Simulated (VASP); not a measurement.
Computed with PBE GGA, VASP's PBE PAW potentials (set 64) (plane waves; VASP).

VASP input:

File KPOINTS:
```
Automatic mesh
0
Gamma
7 7 7
0 0 0
```

### POSCAR
```
PbS
1.0
  0.0000000000   3.0028380900   3.0028380900
  3.0028380900   0.0000000000   3.0028380900
  3.0028380900   3.0028380900   0.0000000000
Pb S
1 1
Cart
  0.0000000000   0.0000000000   0.0000000000
  3.0028380900   3.0028380900   3.0028380900
```

**INCAR**
```
SYSTEM = PbS
PREC = Accurate; ENCUT = 480; LREAL = .False.
LASPH = .True.
EDIFF = 1E-6; NELM = 100; ALGO = Normal
LMAXMIX = 4
ISMEAR = 0; SIGMA = 0.05
GGA = PE
IBRION = 2; NSW = 60; ISIF = 3
EDIFFG = -0.01
LWAVE = .False.; LCHARG = .False.
```

POTCAR, in this order: Pb_d S (PBE.64 set). Program: vasp_std.

Output

### OSZICAR
```
       N       E                     dE             d eps       ncg     rms          rms(c)
DAV:   1     0.159491022030E+03    0.15949E+03   -0.93224E+03   560   0.138E+03
DAV:   2     0.435298233527E+01   -0.15514E+03   -0.15098E+03   602   0.348E+02
DAV:   3    -0.895550996598E+01   -0.13308E+02   -0.13050E+02   742   0.108E+02
DAV:   4    -0.927503091902E+01   -0.31952E+00   -0.31929E+00   636   0.203E+01
DAV:   5    -0.928637484844E+01   -0.11344E-01   -0.11343E-01   762   0.364E+00    0.440E+00
DAV:   6    -0.876588759347E+01    0.52049E+00   -0.16338E+00   830   0.968E+00    0.311E+00
DAV:   7    -0.876760737031E+01   -0.17198E-02   -0.15142E-01   596   0.221E+00    0.182E+00
DAV:   8    -0.877137056453E+01   -0.37632E-02   -0.16880E-02   620   0.161E+00    0.311E-01
DAV:   9    -0.877090875490E+01    0.46181E-03   -0.35367E-03   844   0.583E-01    0.938E-02
DAV:  10    -0.877112569743E+01   -0.21694E-03   -0.39181E-04   590   0.128E-01    0.547E-02
DAV:  11    -0.877113237270E+01   -0.66753E-05   -0.61013E-05   676   0.928E-02    0.108E-02
DAV:  12    -0.877113346895E+01   -0.10962E-05   -0.42598E-06   704   0.237E-02    0.359E-03
DAV:  13    -0.877113347178E+01   -0.28315E-08   -0.17317E-07   376   0.595E-03
   1 F= -.87711335E+01 E0= -.87711335E+01  d E =-.877113E+01
```

### OUTCAR
```
------------------------ aborting loop because EDIFF is reached ----------------------------------------
  FORCE on cell =-STRESS in cart. coord.  units (eV):
  Direction    XX          YY          ZZ          XY          YZ          ZX
  --------------------------------------------------------------------------------------
  Total       -0.0020535     -0.0020535     -0.0020535     -0.0000000      0.0000000      0.0000000
  in kB       -0.0607543     -0.0607543     -0.0607543     -0.0000000      0.0000000      0.0000000
  external PRESSURE =      -0.0607543 kB  Pullay stress =       0.0000000 kB
  volume of cell :       54.15
      direct lattice vectors                 reciprocal lattice vectors
     0.000000000  3.002838090  3.002838090    -0.166509144  0.166509144  0.166509144
     3.002838090  0.000000000  3.002838090     0.166509144 -0.166509144  0.166509144
     3.002838090  3.002838090  0.000000000     0.166509144  0.166509144 -0.166509144
  FREE ENERGIE OF THE ION-ELECTRON SYSTEM (eV)
  ---------------------------------------------------
  free  energy   TOTEN  =        -8.7711334718 eV

  energy  without entropy=       -8.7711334718  energy(sigma->0) =       -8.77113347

 reached required accuracy - stopping structural energy minimisation
```
(Selected blocks of OUTCAR.)

File OUTCAR:
```
 val. band max:        5.0815245783   @ k =   0.4286   0.0000   0.0000

 cond. band min:       6.0875554613   @ k =   0.4286   0.0000   0.0000


 Fermi energy:         5.3697516957

 k-point     1 :       0.0000    0.0000    0.0000
  band No.  band energies     occupation
      1     -11.4292      2.00000
      2     -11.4292      2.00000
      3     -11.4292      2.00000
      4     -11.4119      2.00000
      5     -11.4119      2.00000
      6      -7.9292      2.00000
      7      -0.7640      2.00000
      8       3.3487      2.00000
      9       3.3487      2.00000
     10       3.3487      2.00000
     11      10.4415      0.00000
     12      10.4415      0.00000
     13      10.4415      0.00000
     14      12.1633      0.00000

 k-point     2 :       0.1429    0.0000    0.0000
  band No.  band energies     occupation
      1     -11.4283      2.00000
      2     -11.4260      2.00000
      3     -11.4260      2.00000
      4     -11.4125      2.00000
      5     -11.4125      2.00000
      6      -7.7665      2.00000
      7      -1.2671      2.00000
      8       3.3991      2.00000
      9       3.3991      2.00000
     10       3.7148      2.00000
     11       9.0517      0.00000
     12       9.5589      0.00000
     13       9.5589      0.00000
     14      12.0768      0.00000

 k-point     3 :       0.2857    0.0000    0.0000
  band No.  band energies     occupation
      1     -11.4322      2.00000
      2     -11.4322      2.00000
      3     -11.4267      2.00000
      4     -11.4006      2.00000
      5     -11.4006      2.00000
      6      -7.3318      2.00000
      7      -2.3015      2.00000
      8       3.5381      2.00000
      9       3.5381      2.00000
     10       4.4058      2.00000
     11       7.3148      0.00000
     12       8.2866      0.00000
     13       8.2866      0.00000
     14      12.4201      0.00000

 k-point     4 :       0.4286    0.0000    0.0000
  band No.  band energies     occupation
...
```

Unless said otherwise, spin-orbit coupling is left out, though it shifts the bands of the heavy elements here.

The compound is PbS in the rock salt structure. It was relaxed first. The start is the result of an earlier pass. The band edges of PbS lie at L (0.5, 0, 0), which this 7×7×7 Gamma-centred mesh misses, so the printed valence band maximum and conduction band minimum are only those of the mesh and overestimate the PBE gap.
